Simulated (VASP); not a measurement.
OSZICAR of a VASP run on PtAl₂ (atoms displaced from the space group 225 structure):

OSZICAR:
```
       N       E                     dE             d eps       ncg     rms          rms(c)
DAV:   1     0.274291075260E+02    0.27429E+02   -0.48799E+03  6904   0.704E+02
DAV:   2    -0.157338148553E+02   -0.43163E+02   -0.39150E+02  7452   0.145E+02
DAV:   3    -0.167879951202E+02   -0.10542E+01   -0.10439E+01  7864   0.217E+01
DAV:   4    -0.167959100851E+02   -0.79150E-02   -0.79125E-02  7228   0.224E+00
DAV:   5    -0.167960241024E+02   -0.11402E-03   -0.11401E-03  7840   0.276E-01    0.880E+00
DAV:   6    -0.163304298621E+02    0.46559E+00   -0.25079E+00  7212   0.155E+01    0.233E+00
DAV:   7    -0.162517464310E+02    0.78683E-01   -0.19380E-01  6892   0.441E+00    0.174E+00
DAV:   8    -0.162220271839E+02    0.29719E-01   -0.30681E-02  7208   0.174E+00    0.253E-01
DAV:   9    -0.162220024023E+02    0.24782E-04   -0.19408E-03  7288   0.427E-01    0.162E-01
DAV:  10    -0.162221371459E+02   -0.13474E-03   -0.34972E-04  6924   0.152E-01    0.218E-02
DAV:  11    -0.162221376166E+02   -0.47071E-06   -0.29991E-05  7320   0.533E-02    0.620E-03
DAV:  12    -0.162221392540E+02   -0.16374E-05   -0.37148E-06  6984   0.146E-02    0.321E-03
DAV:  13    -0.162221394234E+02   -0.16947E-06   -0.67438E-07  4844   0.621E-03
   1 F= -.16222139E+02 E0= -.16182771E+02  d E =-.787378E-01
```

**Question.** Which electronic solver shows in the log?

**Answer.** It is blocked Davidson (ALGO = Normal, or the opening steps of other solvers). The INCAR had ALGO = Normal.

**Question.** Can the final energy be trusted as converged?

**Answer.** The calculation finished and met its thresholds. It stopped with EDIFF = 1E-6, NELM = 100 (PBE GGA, plane waves, VASP's PBE PAW potentials (set 64)).

The structure is a typed PtAl2 crystal. The cell was not relaxed at this level, atoms are displaced from their ideal sites.
